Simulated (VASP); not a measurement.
VASP runs on GdN (rock salt) share one base input (PBE GGA, plane waves, VASP's PBE PAW potentials (set 64)) and change the settings named in each case.

KPOINTS:
```
kpoints
0
G
 8 8 8
0 0 0
```

File POSCAR:
```
GdN
1
    0.0000000000     2.4784340000     2.5299830000
    2.5289030000     0.0000000000     2.5299830000
    2.5289030000     2.4784340000     0.0000000000
Gd N
1 1
Direct
  0.0000000000   0.0000000000   0.0000000000
  0.4885390000   0.5114610000   0.5114610000
```

### INCAR
```
# general
SYSTEM =GdN
PREC   =Accurate
ENCUT  =520
LREAL  =.False.
LASPH  =.True.

# electronic loop
EDIFF  =1E-6
NELM   =100
ALGO   =Normal
LMAXMIX=6

# smearing
ISMEAR =0
SIGMA  =0.05

# functional
GGA    =PE

# ions
ISIF   =2

# output
LWAVE  =.False.
LCHARG =.False.
```

POTCAR, in this order: Gd_3 N (PBE.64 set). Program: vasp_std.

| change | E(σ→0) (eV/atom) | pressure (GPa) | largest force (eV/Å) | gap on the mesh (eV) | −TS (eV) |
|---|---|---|---|---|---|
| base run | -8.0742 | -3.67 | 0.026 | 0.02 | -0.0001 |
| GGA = 91 | -8.1336 | -3.61 | 0.026 | 0.02 | -0.0001 |
| GGA removed, LMIXTAU = .TRUE., METAGGA = SCAN | -29.4840 | -7.19 | 0.044 | 0.34 | 0.0000 |
| GGA = RE | -7.7213 | -1.30 | 0.020 | 0.05 | -0.0001 |
| GGA removed, LMIXTAU = .TRUE., METAGGA = TPSS | -11.3421 | -4.43 | 0.001 | 0.00 | -0.0001 |
| AGGAC = 0.0, GGA = BO, LUSE_VDW = .TRUE., PARAM1 = 0.1833333333, PARAM2 = 0.22 | -6.2270 | -4.68 | 0.014 | 0.06 | -0.0001 |
| IVDW = 13 | -8.4063 | -7.35 | 0.031 | 0.02 | -0.0001 |
 Energies of different potentials or functionals have different zeros. The 4f electrons are frozen in the core of the lanthanide potential, so 4f levels, which can set the real gap, and their magnetism are missing.

Left out are runs that ran out of time, are held back, or changed the cell or the kind of run, fixed moments of cells without a moment, rows past the twelfth, gaps on odd meshes, pressures of charged cells and columns that move by less than the noise.

The compound is GdN in the rock salt structure. The cell was not relaxed at this level, it is distorted from the ideal structure.
